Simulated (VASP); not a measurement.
Calculation: PBE GGA, VASP's PBE PAW potentials (set 64) (plane waves; VASP).

VASP ran on this input.

**INCAR**
```
! general
SYSTEM   =  AuAl2(111) slab
PREC     =  Normal
ENCUT    =  400
LREAL    =  .False.
LASPH    =  .True.

! electronic loop
EDIFF    =  1E-6   ! SCF stop (eV)
NELM     =  100   ! most electronic steps
NELMIN   =  4
ALGO     =  Normal   ! blocked Davidson
LMAXMIX  =  6   ! l cut-off of mixed one-centre charges

! smearing
ISMEAR   =  1   ! Methfessel-Paxton
SIGMA    =  0.1   ! width (eV)

! functional
GGA      =  PE

! output
LWAVE    =  .False.
LCHARG   =  .False.
LORBIT   =  11   ! lm-projected
LVHAR    =  .True.

! other
LDIPOL   =  .True.
IDIPOL   =  3
DIPOL    =  0.5 0.5 0.5
```

POSCAR:
```
AuAl2(111) slab
1
    4.2825520718     0.0000000000     0.0000000000
   -2.1412755312     3.7087990031     0.0000000000
    0.0000000000     0.0000000000    32.6245511924
Al Au
10 5
Direct
  0.0000000000   1.0000000000   0.2615555915
  0.6666670000   0.3333330000   0.3649025709
  0.3333330000   0.6666670000   0.3117770402
  0.3333330000   0.6666670000   0.4732877431
  0.0000000000   0.0000000000   0.4187021933
  0.0000000000   1.0000000000   0.5812978067
  0.6666670000   0.3333330000   0.5267122569
  0.6666670000   0.3333330000   0.6882229598
  0.3333330000   0.6666670000   0.6350974291
  0.0000000000   0.0000000000   0.7384444085
  0.6666670000   0.3333330000   0.2842211317
  0.3333330000   0.6666670000   0.3930992961
  0.0000000000   0.0000000000   0.5000000000
  0.6666670000   0.3333330000   0.6069007039
  0.3333330000   0.6666670000   0.7157788683
```

KPOINTS:
```
Automatic mesh
0
Gamma
8 8 1
0 0 0
```

POTCAR, in this order: Al Au (PBE.64 set). Program: vasp_std. Read from the step before: WAVECAR.

What VASP printed:

### OUTCAR
```
 ion  position               nearest neighbor table
   1  0.000  0.000  0.262-  11 2.58  11 2.58  11 2.58   3 2.97   3 2.97   3 2.97
   2  0.667  0.333  0.365-  11 2.63  12 2.64  12 2.64  12 2.64   3 3.02   3 3.02   3 3.02   5 3.03
                             5 3.03   5 3.03
   3  0.333  0.667  0.312-  11 2.63  11 2.63  11 2.63  12 2.65   1 2.97   1 2.97   1 2.97   2 3.02
                             2 3.02   2 3.02
   4  0.333  0.667  0.473-  12 2.62  13 2.62  13 2.62  13 2.62   7 3.03   7 3.03   7 3.03   5 3.05
                             5 3.05   5 3.05
   5  0.000  0.000  0.419-  12 2.61  12 2.61  12 2.61  13 2.65   2 3.03   2 3.03   2 3.03   4 3.05
                             4 3.05   4 3.05
   6  0.000  0.000  0.581-  14 2.61  14 2.61  14 2.61  13 2.65   9 3.03   9 3.03   9 3.03   7 3.05
                             7 3.05   7 3.05
   7  0.667  0.333  0.527-  14 2.62  13 2.62  13 2.62  13 2.62   4 3.03   4 3.03   4 3.03   6 3.05
                             6 3.05   6 3.05
   8  0.667  0.333  0.688-  15 2.63  15 2.63  15 2.63  14 2.65  10 2.97  10 2.97  10 2.97   9 3.02
                             9 3.02   9 3.02
   9  0.333  0.667  0.635-  15 2.63  14 2.64  14 2.64  14 2.64   8 3.02   8 3.02   8 3.02   6 3.03
                             6 3.03   6 3.03
  10  0.000  0.000  0.738-  15 2.58  15 2.58  15 2.58   8 2.97   8 2.97   8 2.97
  11  0.667  0.333  0.284-   1 2.58   1 2.58   1 2.58   3 2.63   3 2.63   3 2.63   2 2.63
  12  0.333  0.667  0.393-   5 2.61   5 2.61   5 2.61   4 2.62   2 2.64   2 2.64   2 2.64   3 2.65
  LATTYP: Found a hexagonal cell.
 ALAT       =     4.2825520718
 C/A-ratio  =     7.6180162308
 Subroutine PRICEL returns:
 Original cell was already a primitive cell.
 Subroutine GETGRP returns: Found 12 space group operations
The static configuration has the point symmetry D_3d.
The dynamic configuration has the point symmetry D_3d.
 Subroutine INISYM returns: Found 12 space group operations
 Subroutine IBZKPT returns following result:
 Found     10 irreducible k-points:

 Following reciprocal coordinates:
            Coordinates               Weight
  0.000000  0.000000  0.000000      1.000000
  0.125000  0.000000  0.000000      6.000000
  0.250000  0.000000  0.000000      6.000000
  0.375000  0.000000  0.000000      6.000000
  0.500000  0.000000  0.000000      3.000000
...
```

### OSZICAR
```
       N       E                     dE             d eps       ncg     rms          rms(c)
DAV:   1    -0.580524832289E+02   -0.58052E+02   -0.17136E-04  1253   0.901E-02    0.216E-02
DAV:   2    -0.580526651436E+02   -0.18191E-03   -0.15834E-03  1332   0.259E-01    0.484E-02
DAV:   3    -0.580524325379E+02    0.23261E-03   -0.71758E-04  1373   0.173E-01    0.234E-03
DAV:   4    -0.580524335559E+02   -0.10180E-05   -0.11107E-05  1231   0.104E-02    0.132E-03
DAV:   5    -0.580524335706E+02   -0.14676E-07   -0.25846E-07   850   0.202E-03
   1 F= -.58052434E+02 E0= -.58052630E+02  d E =0.590249E-03
```

### OUTCAR
```
------------------------ aborting loop because EDIFF is reached ----------------------------------------
  FORCE on cell =-STRESS in cart. coord.  units (eV):
  Direction    XX          YY          ZZ          XY          YZ          ZX
  --------------------------------------------------------------------------------------
  Total       -1.7509341     -1.7509342     -0.1035295     -0.0000002     -0.0000000      0.0000000
  in kB       -5.4137710     -5.4137713     -0.3201062     -0.0000007     -0.0000000      0.0000000
  external PRESSURE =      -3.7158828 kB  Pullay stress =       0.0000000 kB
  volume of cell :      518.18
      direct lattice vectors                 reciprocal lattice vectors
     4.282552072  0.000000000  0.000000000     0.233505625  0.134814500  0.000000000
    -2.141275531  3.708799003  0.000000000     0.000000000  0.269629063  0.000000000
     0.000000000  0.000000000 32.624551192     0.000000000  0.000000000  0.030651763
 POSITION                                       TOTAL-FORCE (eV/Angst)
 -----------------------------------------------------------------------------------
      0.00000      0.00000      8.53313        -0.000000      0.000000      0.003623
      2.14128      1.23627     11.90478        -0.000000      0.000000      0.015155
     -0.00000      2.47253     10.17159        -0.000000      0.000000     -0.007111
     -0.00000      2.47253     15.44080        -0.000000      0.000000      0.001831
      0.00000      0.00000     13.65997        -0.000000     -0.000000     -0.002751
      0.00000      0.00000     18.96458        -0.000000      0.000000      0.002751
      2.14128      1.23627     17.18375        -0.000000     -0.000000     -0.001831
      2.14128      1.23627     22.45297         0.000000     -0.000000      0.007111
     -0.00000      2.47253     20.71977        -0.000000     -0.000000     -0.015155
      0.00000      0.00000     24.09142        -0.000000      0.000000     -0.003623
      2.14128      1.23627      9.27259        -0.000000      0.000000     -0.002212
     -0.00000      2.47253     12.82469         0.000000     -0.000000     -0.004577
      0.00000      0.00000     16.31228        -0.000000      0.000000      0.000000
      2.14128      1.23627     19.79986        -0.000000      0.000000      0.004577
     -0.00000      2.47253     23.35196         0.000000     -0.000000      0.002212
 -----------------------------------------------------------------------------------
    total drift:                                0.000000     -0.000000      0.000000
  FREE ENERGIE OF THE ION-ELECTRON SYSTEM (eV)
  ---------------------------------------------------
  free  energy   TOTEN  =       -58.0524335706 eV

  energy  without entropy=      -58.0530238195  energy(sigma->0) =      -58.05263032

 total charge

# of ion       s       p       d       tot
------------------------------------------
    1        0.457   0.296   0.000   0.753
    2        0.397   0.340   0.000   0.737
    3        0.403   0.340   0.000   0.743
    4        0.397   0.346   0.000   0.743
    5        0.399   0.343   0.000   0.741
    6        0.399   0.343   0.000   0.741
    7        0.397   0.346   0.000   0.743
    8        0.403   0.340   0.000   0.743
    9        0.397   0.340   0.000   0.737
   10        0.457   0.296   0.000   0.753
   11        0.740   0.597   8.557   9.894
   12        0.744   0.661   8.545   9.951
   13        0.749   0.645   8.553   9.948
   14        0.744   0.661   8.545   9.951
   15        0.740   0.597   8.557   9.894
--------------------------------------------------
tot          7.825   6.490  42.759  57.073
```
(Selected blocks of OUTCAR.)

**OUTCAR**
```
 val. band max:        1.9633156617   @ k =   0.1250   0.1250   0.0000

 cond. band min:       1.9853930200   @ k =   0.3750   0.0000   0.0000


 Fermi energy:         1.9802374719

 k-point     1 :       0.0000    0.0000    0.0000
  band No.  band energies     occupation
      1      -8.2640      2.00000
      2      -7.9246      2.00000
      3      -7.4484      2.00000
      4      -6.8700      2.00000
      5      -6.4817      2.00000
      6      -4.6049      2.00000
      7      -4.5774      2.00000
      8      -4.4489      2.00000
      9      -4.4489      2.00000
     10      -4.4422      2.00000
     11      -4.3426      2.00000
     12      -4.3259      2.00000
     13      -4.3259      2.00000
     14      -4.2742      2.00000
     15      -4.2742      2.00000
     16      -4.1472      2.00000
     17      -4.1472      2.00000
     18      -4.1457      2.00000
     19      -4.1457      2.00000
     20      -3.5617      2.00000
     21      -3.5617      2.00000
     22      -3.5186      2.00000
     23      -3.5186      2.00000
     24      -3.4720      2.00000
     25      -3.4720      2.00000
     26      -3.1588      2.00000
     27      -3.1524      2.00000
     28      -3.1524      2.00000
     29      -3.1501      2.00000
     30      -3.1501      2.00000
     31      -2.6049      2.00000
     32      -1.6329      2.00000
     33      -0.3568      2.00000
     34       1.1097      2.00000
     35       2.5201     -0.00000
     36       2.5201     -0.00000
     37       2.8046     -0.00000
     38       2.9630     -0.00000
     39       2.9630     -0.00000
     40       3.5789     -0.00000
     41       3.5789     -0.00000
     42       4.2157      0.00000
     43       4.2488      0.00000
     44       4.2488      0.00000
     45       4.4578      0.00000
     46       4.7484      0.00000
     47       4.7593      0.00000
     48       4.7594      0.00000
     49       4.7954      0.00000
     50       5.0191      0.00000
     51       5.2320      0.00000
...
```

Unless said otherwise, spin-orbit coupling is left out, though it shifts the bands of the heavy elements here.

The cell is a thin slab with vacuum, built from AuAl2 (fluorite): (111) face.
